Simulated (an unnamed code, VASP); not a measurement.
# TiPb3: VASP beside the unnamed code

Aim: how closely do two programs agree when they are given the same cell, functional and k mesh? The cell is invented: As first built, before any earlier steps moved the atoms: it takes the Pb structure with some of its atoms replaced by other elements, volume scaled by an estimate. It may not be a known or stable phase. The cell comes out of the VASP series on this material, whose earlier steps may have relaxed, scaled or displaced it; both programs get it as it stands.

Program: the unnamed code. Level of theory: plane waves, with VASP 6.6.1 beside it; single point at PBE and single point at PBE, spin-orbit coupling. Results are calculated unless marked as measured.

**1. The structure**

It takes space group P-6m2 (No. 187, hexagonal). Conventional cell: a = 3.397 Å, b = 3.397 Å, c = 10.762 Å, α = 90.00°, β = 90.00°, γ = 120.00°. Pb has 12 Pb at 3.40 to 3.60 Å nearest. Nearest to Pb lie 3 Ti at 3.07 Å and 9 Pb at 3.40 to 3.60 Å. Ti has 6 Pb at 3.07 Å and 6 Ti at 3.40 Å nearest. As first built, before any earlier steps moved the atoms: sites of the Pb structure (space group 194) filled with other elements, volume scaled by an estimate. Farther neighbours are not listed.

Structure file:

```cif
data_structure
_symmetry_space_group_name_H-M 'P 1'
_symmetry_Int_Tables_number 1
_cell_length_a 3.3968
_cell_length_b 3.3968
_cell_length_c 10.7616
_cell_angle_alpha 90.000
_cell_angle_beta 90.000
_cell_angle_gamma 120.000
_cell_volume 107.53
loop_
_atom_site_label
_atom_site_type_symbol
_atom_site_fract_x
_atom_site_fract_y
_atom_site_fract_z
_atom_site_occupancy
Pb1 Pb 0.00000 0.00000 0.00000 1
Pb2 Pb 0.33333 0.66667 0.71951 1
Pb3 Pb 0.33333 0.66667 0.28049 1
Ti4 Ti 0.00000 0.00000 0.50000 1
```

**2. The unnamed code: single point, PBE**

The unnamed code runs on its default PAW (the set named soft_2) files.

With cell and atoms fixed, the geometry can't cause a difference; cores, projectors, grids and the points listed under the comparison can.

input.yaml

```yaml
crystal:
  lattice:
    - [3.3967984255, -4.8e-09, 0.0]
    - [-1.698399723, 2.9417141268, 0.0]
    - [0.0, 0.0, 10.7615851698]
  atoms:
    - { symbol: Pb, position: [0.0, 0.0, 0.0] }
    - { symbol: Pb, position: [0.33333333, 0.66666667, 0.7195089383] }
    - { symbol: Pb, position: [0.33333333, 0.66666667, 0.2804910617] }
    - { symbol: Ti, position: [0.0, 0.0, 0.5] }
hamiltonian:
  xc: pbe
  pseudopotentials: { kind: paw }
kpoints:
  mp_grid: { grid: [7, 7, 2] }
scf:
  occupations: { method: fermi_dirac, width: 0.05 }
  n_extra_bands: 5
output:
  forces: true
  stress: true
  eigenvalues: true
  write_density: true
  write_potential: true
  elf: true
  volumetric_format: npy
```

Command:

```sh
$ dft run input.yaml --threads 2 --pin off --max-ram 4608MiB --backend cpu --events-out ev --progress --plain --runs-dir out
```

Numbers of over 12 decimals in the logs are rounded to 6 here.

Output:

```text
Warning: the atoms were moved onto the symmetric positions of the space group found under crystal.symmetry.tolerance 1.0e-5 (fractional; no operation is sought that the atoms, as they stand in a round, miss by more than twice it, and no atom is moved by as much as it), and the run uses the moved positions. Before a round's move an operation carried an atom to 1.70e-8 Å from where it should land, the largest such dist [...]
scf.n_extra_bands = 5 over 27 filled bands (N_el = 54.0): the run solves 32 bands
Engine: dft, aarch64-unknown-linux-gnu
Pseudopotentials: kind: paw
Pseudopotential: Pb, paw, valence charge 14, recommended cutoff 420 eV (normal), Pb.paw
Pseudopotential: Ti, paw, valence charge 12, recommended cutoff 420 eV (normal), Ti.paw
Functional definition: PBE
  parameter kappa = 0.804
  parameter beta = 0.066725
  exchange = pbe_x(kappa = kappa, mu = beta*pi^2/3)
  correlation = pbe_c(beta = beta)
Crystal: 4 atoms, lattice volume = 107.534 Å³
Basis set: ecut = 420 eV, 2123 PW (Γ), exchange–correlation on 48×48×144 points (8 copies of the dense FFT grid, shifted against one another)
Bands: 32, of which v1, the nominal top of the filled ones, is band 27 counted from 1 (26 counted from 0)
Symmetry: 12 space group operations
Space group: P-6m2 (ITA 187), of the structure as read, at distance tolerance 4.8e-5 Å
k-points: 16 of 98 (time reversal used)
Non-local potential: Pb, projectors of the file, l = 0: 2, l = 1: 2, l = 2: 2, l = 3: 2
Non-local potential: Ti, projectors of the file, l = 0: 3, l = 1: 2, l = 2: 3, l = 3: 1
PAW form: soft (Blöchl's): semilocal exchange-correlation on the pseudo side does not see the compensation charge
PAW one-centre angular grid: Pb, 590 points (default); XC on 64 Gauss nodes
PAW one-centre angular grid: Ti, 590 points (default); XC on 64 Gauss nodes
Initial density: superposition of atomic densities (neutral atoms: chi_scale 0, normalization atom), corrected by the library's trained network
Initial wavefunctions: pseudopotential atomic-orbital guess
Functional: x = pbe(κ = 0.804, μ = 0.219515), c = pbe(β = 0.066725)
SCF iter   1: F=—  HF=-38218.231555 eV  |F-HF|=—  |Δ(HF+E_count)|=         —  Δρ=1.95e-3  dr2=2.27e-2  ethr=1.77e-3  ⟨swp⟩=6.8  Hψ=2282  notcnv=0
preconditioner: auto → Kerker (q_TF=auto, 2.432 Å⁻¹)  [metal: Δε(μ)=0.005 eV  Ē_g=13.775 eV  σ=0.050 eV  W_gap=0.03  n_scr=26 (ndim 8)  ℏωp=24.3 eV  f_vac=0.000  D(μ)=4.85/eV (n_scr^D=50)]
SCF iter   2: F=—  HF=-38218.232260 eV  |F-HF|=—  |Δ(HF+E_count)|=   7.06e-4  Δρ=1.22e-3  dr2=9.09e-3  ethr=4.20e-5  ⟨swp⟩=1.6  Hψ=666  notcnv=0
SCF iter   3: F=—  HF=-38218.231910 eV  |F-HF|=—  |Δ(HF+E_count)|=   3.51e-4  Δρ=2.15e-4  dr2=1.37e-4  ethr=1.68e-5  ⟨swp⟩=1.8  Hψ=540  notcnv=0
SCF iter   4: F=—  HF=-38218.231910 eV  |F-HF|=—  |Δ(HF+E_count)|=   4.61e-7  Δρ=8.47e-5  dr2=9.12e-6  ethr=2.53e-7  ⟨swp⟩=2.2  Hψ=665  notcnv=0
SCF iter   5: F=—  HF=-38218.231952 eV  |F-HF|=—  |Δ(HF+E_count)|=   4.21e-5  Δρ=2.01e-5  dr2=7.45e-7  ethr=1.69e-8  ⟨swp⟩=2.2  Hψ=706  notcnv=0
SCF iter   6: F=—  HF=-38218.231952 eV  |F-HF|=—  |Δ(HF+E_count)|=   6.80e-8  Δρ=8.43e-6  dr2=3.06e-7  ethr=1.85e-10  ⟨swp⟩=11.3  Hψ=3887  notcnv=0
SCF iter   7: F=-38218.231952 eV  HF=-38218.231952 eV  |F-HF|=3.83e-9  |Δ(HF+E_count)|=   7.55e-9  Δρ=1.97e-6  dr2=9.03e-9  ethr=1.85e-10  ⟨swp⟩=7.0  Hψ=3117  notcnv=0
SCF 1 converged in 7 iterations: F = -38218.231952 eV  dr2 = 9.03e-9
  greatest PAW one-centre occupation: 0.999 electrons in one spin orbital (limit 2), on the Ti atom at site 3 (counted from 0), in its partial waves of l = 0
SCF converged after 7 iterations
Free energy (F): -38218.231952 eV
Harris-Foulkes:  -38218.231952 eV  (|F-HF|=3.83e-9)
Internal energy: -38218.193694 eV  (E = F + TS)
E sigma→0 (E₀):  -38218.212823 eV
Entropy (-TS):   -0.038258 eV (-9.565 meV/atom)
Fermi energy:    11.413337 eV
--- Per-component energies (eV) ---
  E_band       = -271.957584
  E_kinetic    = 1139.155805
  E_local      = -3993.667799  (includes V_loc(G=0)·N_el)
  E_nonlocal   = 1058.817381
  E_hartree    = 1611.187017
  E_xc         = -758.307768
  E_vxc        = -517.752399  (∫ρ·V_xc dr)
  E_paw        = -32267.855545  (= ΣΔE_a)
  E_vpaw       = -1180.886407  (= ΣTr[D̂ρ^β])
  E_aug_tail   = 0.000273  (compensation charges beyond the density's cutoff)
  E_ewald      = -5007.523057
  E_smearing   = -0.038258  (= −TS)
  E_closure    = 0.000000  (closes the sum)
  Σ components = -38218.231952   (vs F -38218.231952, Δ=0.00e0)
--- Forces (eV/Å), atoms counted from 1 ---
  atom   1  Pb    -0.00000000     0.00000000     0.00000000
  atom   2  Pb    -0.00000000     0.00000000    -0.01221399
  atom   3  Pb    -0.00000000     0.00000000     0.01221399
  atom   4  Ti    -0.00000000     0.00000000     0.00000000
  max |Σ_I F_I| component: 2.87e-16 eV/Å
--- Stress (GPa, compression-positive) ---
        0.164312       0.000000      -0.000000
        0.000000       0.164312      -0.000000
       -0.000000      -0.000000       0.184486
  P = ⅓ Tr σ = 0.1710 GPa (1.710 kbar)
--- Band table (eV; the first three rows and the last of 16) ---
  k-point 0: bands = [... 23 lower, 7.8810, 11.2715, 11.9449, 11.9449, 12.6299, 12.6299, 14.0591, 16.8646, ... 1 higher]
  k-point 1: bands = [... 23 lower, 10.1865, 10.3996, 11.9450, 11.9450, 12.6298, 12.6298, 12.8585, 18.2962, ... 1 higher]
  k-point 2: bands = [... 23 lower, 8.2320, 11.4173, 11.6535, 12.1595, 12.3772, 12.5256, 14.3267, 15.1927, ... 1 higher]
  k-point 15: bands = [... 23 lower, 9.0345, 9.1953, 10.0814, 10.3840, 10.4166, 11.0323, 11.9978, 12.1385, ... 1 higher]
```

Elapsed: 6.6 s, on 2 threads of Arm Neoverse N1, shared host; peak memory 0.36 GiB.

Reading the cycles: dr2 is the Hartree energy of the density residual (eV), the measure of convergence; HF is the Harris–Foulkes estimate of the energy, which meets the free energy F at convergence.

The run ends at a pressure of 0.17 GPa, with forces up to 0.012 eV/Å.

**3. VASP: single point, PBE**

The same cell, functional, mesh and smearing now go to VASP, with its own data sets and cutoff.

Lines of VASP's logs that name or quote its potential files are left out.

INCAR

```
SYSTEM = TiPb3
PREC = Accurate
ENCUT = 400
EDIFF = 1E-06
NELM = 100
ISMEAR = -1
SIGMA = 0.05
LREAL = .FALSE.
ALGO = Normal
GGA = PE
LORBIT = 11
LWAVE = .FALSE.
LCHARG = .TRUE.
ISIF = 2
LELF = .TRUE.
LVHAR = .TRUE.
```

POSCAR

```
TiPb3
1.0
    3.3967984255     -0.0000000048      0.0000000000
   -1.6983997230      2.9417141268      0.0000000000
    0.0000000000      0.0000000000     10.7615851698
Pb Ti
3 1
Direct
    0.0000000000      0.0000000000      0.0000000000
    0.3333333300      0.6666666700      0.7195089383
    0.3333333300      0.6666666700      0.2804910617
    0.0000000000      0.0000000000      0.5000000000
```

KPOINTS

```
Automatic mesh
0
Gamma
7 7 2
0 0 0
```

The projector-augmented-wave data sets are Pb_d and Ti_sv (PBE family, release 64).

Command:

```sh
$ mpirun -np 2 vasp_std
```

Output:

```text
[banner, memory and clock lines left out]
running    2 mpi-ranks, on    1 nodes
 distrk:  each k-point on    2 cores,    1 groups
 distr:  one band on    1 cores,    2 groups

 POSCAR found type information on POSCAR PbTi
 POSCAR found :  2 types and       4 ions
 LDA part: xc-table for (Slater+PW92), standard interpolation
 POSCAR, INCAR and KPOINTS ok, starting setup
 FFT: planning ... GRIDC
 FFT: planning ... GRID_SOFT
 FFT: planning ... GRID
 WAVECAR not read
 entering main loop
       N       E                     dE             d eps       ncg     rms          rms(c)
DAV:   1     0.616726428615E+03    0.61673E+03   -0.23717E+04  1024   0.176E+03
DAV:   2     0.408553679225E+02   -0.57587E+03   -0.56991E+03  1048   0.510E+02
DAV:   3    -0.153078485968E+02   -0.56163E+02   -0.55705E+02  1512   0.194E+02
DAV:   4    -0.192263322757E+02   -0.39185E+01   -0.39044E+01  1584   0.452E+01
DAV:   5    -0.194734554177E+02   -0.24712E+00   -0.24711E+00  1472   0.680E+00    0.812E+00
DAV:   6    -0.200207340123E+02   -0.54728E+00   -0.35868E+01  1464   0.215E+01    0.111E+01
DAV:   7    -0.179165295553E+02    0.21042E+01   -0.20668E+01  1456   0.189E+01    0.223E+00
DAV:   8    -0.178498305253E+02    0.66699E-01   -0.10010E+00  1152   0.580E+00    0.802E-01
DAV:   9    -0.178511755607E+02   -0.13450E-02   -0.25291E-01  1600   0.243E+00    0.962E-01
DAV:  10    -0.178430252668E+02    0.81503E-02   -0.12725E-01  1288   0.169E+00    0.231E-01
DAV:  11    -0.178421053348E+02    0.91993E-03   -0.94466E-03  1304   0.490E-01    0.543E-02
DAV:  12    -0.178421449849E+02   -0.39650E-04   -0.55138E-04  1416   0.133E-01    0.491E-02
DAV:  13    -0.178421217861E+02    0.23199E-04   -0.10918E-04  1376   0.592E-02    0.150E-02
DAV:  14    -0.178421207932E+02    0.99298E-06   -0.68414E-06  1168   0.151E-02
   1 F= -.17842121E+02 E0= -.17823018E+02  d E =-.382060E-01
```

OUTCAR, selected parts (step 3):

```text
ion  position               nearest neighbor table
   1  0.000  0.000  0.000-   2 3.60   3 3.60   2 3.60   3 3.60   2 3.60   3 3.60
   2  0.333  0.667  0.720-   4 3.07   4 3.07   4 3.07   1 3.60   1 3.60   1 3.60
   3  0.333  0.667  0.280-   4 3.07   4 3.07   4 3.07   1 3.60   1 3.60   1 3.60
   4  0.000  0.000  0.500-   2 3.07   3 3.07   2 3.07   3 3.07   2 3.07   3 3.07

  LATTYP: Found a hexagonal cell.
 ALAT       =     3.3967984255
 C/A-ratio  =     3.1681553692

 Subroutine GETGRP returns: Found 12 space group operations
 (whereof 12 operations were pure point group operations)

The static configuration has the point symmetry D_3h.

 Found     16 irreducible k-points:

   k-points           NKPTS =     16   k-points in BZ     NKDIM =     16   number of bands    NBANDS=     32

   dimension x,y,z NGX =    24 NGY =   24 NGZ =   70
   dimension x,y,z NGXF=    48 NGYF=   48 NGZF=  140

   ENCUT  =  400.0 eV  29.40 Ry    5.42 a.u.   5.54  5.54 17.55*2*pi/ulx,y,z

   NELECT =      54.0000    total number of electrons

 k-points in reciprocal lattice and weights: Automatic mesh
   0.00000000  0.00000000  0.00000000       0.010
   0.14285714  0.00000000  0.00000000       0.061
   0.28571429  0.00000000  0.00000000       0.061
   0.42857143  0.00000000  0.00000000       0.061
   0.14285714  0.14285714  0.00000000       0.061
   0.28571429  0.14285714  0.00000000       0.122
   0.42857143  0.14285714  0.00000000       0.061
   0.28571429  0.28571429  0.00000000       0.061
   0.00000000  0.00000000  0.50000000       0.010
[...]
0.42857143  0.14285714  0.50000000       0.061
   0.28571429  0.28571429  0.50000000       0.061

 average (electrostatic) potential at core
       1 -90.1412       2 -89.7405       3 -89.7405       4 -73.8395

 E-fermi :   7.4980

 k-point     1 :       0.0000    0.0000    0.0000
  band No.  band energies     occupation
    ...
     21      -3.0725      2.00000
     22      -2.3065      2.00000
     23       3.9070      2.00000
     24       3.9681      2.00000
     25       7.3577      1.88602
     26       8.0271      0.00005
     27       8.0271      0.00005
     28       8.7080      0.00000
     29       8.7080      0.00000
     30      10.1442      0.00000
    ...

 k-point     2 :       0.1429    0.0000    0.0000
  band No.  band energies     occupation
    ...
     21      -2.7247      2.00000
     22      -1.9603      2.00000
     23       4.2875      2.00000
     24       4.3191      2.00000
     25       7.5033      0.94765
     26       7.7366      0.01680
     27       8.2415      0.00000
     28       8.4567      0.00000
     29       8.6041      0.00000
     30      10.4106      0.00000
    ...

 k-point     3 :       0.2857    0.0000    0.0000
  band No.  band energies     occupation
    ...
     23       5.1794      2.00000
     24       5.2088      2.00000
     25       6.5480      2.00000
     26       7.3170      1.94783
     27       7.4261      1.61675
     28       8.1826      0.00000
     29       8.3561      0.00000
     30       8.7830      0.00000
     31       8.7932      0.00000
     32       9.5211      0.00000

  Total        0.0369936      0.0369936      0.0366561     -0.0000000      0.0000000      0.0000000
  in kB        0.5511760      0.5511761      0.5461476     -0.0000001      0.0000000      0.0000000
  external PRESSURE =       0.5494999 kB  Pullay stress =       0.0000000 kB

  energy-cutoff  :      400.00
  volume of cell :      107.53
      direct lattice vectors                 reciprocal lattice vectors
     3.396798426 -0.000000005  0.000000000     0.294394861  0.169968980  0.000000000
    -1.698399723  2.941714127  0.000000000     0.000000000  0.339937859  0.000000000
     0.000000000  0.000000000 10.761585170     0.000000000  0.000000000  0.092923113

 POSITION                                       TOTAL-FORCE (eV/Angst)
 -----------------------------------------------------------------------------------
      0.00000      0.00000      0.00000        -0.000000      0.000000      0.000000
     -0.00000      1.96114      7.74306        -0.000000     -0.000000     -0.008450
     -0.00000      1.96114      3.01853         0.000000     -0.000000      0.008450
      0.00000      0.00000      5.38079         0.000000      0.000000      0.000000
 -----------------------------------------------------------------------------------
    total drift:                                0.000025     -0.000013     -0.000000

  FREE ENERGIE OF THE ION-ELECTRON SYSTEM (eV)
  ---------------------------------------------------
  free  energy   TOTEN  =       -17.8421207932 eV

  energy  without entropy=      -17.8039148138  energy(sigma->0) =      -17.82301780

 total charge
# of ion       s       p       d       tot
------------------------------------------
    1        1.416   0.704   9.818  11.938
    2        1.343   0.886   9.811  12.039
    3        1.343   0.886   9.811  12.039
    4        2.163   6.054   1.855  10.072
--------------------------------------------------
tot          6.266   8.529  31.294  46.089

[... 3 further parts left out ...]
```

The run ends at a pressure of 0.05 GPa, with forces up to 0.0084 eV/Å.

**4. Side by side**

Known differences besides the PAW data sets themselves: the cutoff is 420 eV in the unnamed code and 400 eV in VASP; VASP leaves aspherical gradient terms in its spheres out (LASPH is not set), the unnamed code keeps them. Total energies have different zeros and are not compared.

The two programs side by side:

```csv
quantity,unnamed code,VASP,difference
pressure (GPa),0.17,0.05,+0.12
```

At this near-relaxed geometry the largest component of a force difference is 4 meV/Å.

(Part 1 of 2 ends here.)

[Lines on the potential files, build, host, timing and source positions are cut from VASP's logs without a mark.]

[Logs are printed without paths, hosts, clocks, repeated set-up lines and the standing remarks that a program may print on its own settings, such as how far it seeks lower states.]

[Hosts, paths, dates, database ids (printed as entryN), source tags and the programs' standing remarks are cut or masked in the printed files.]
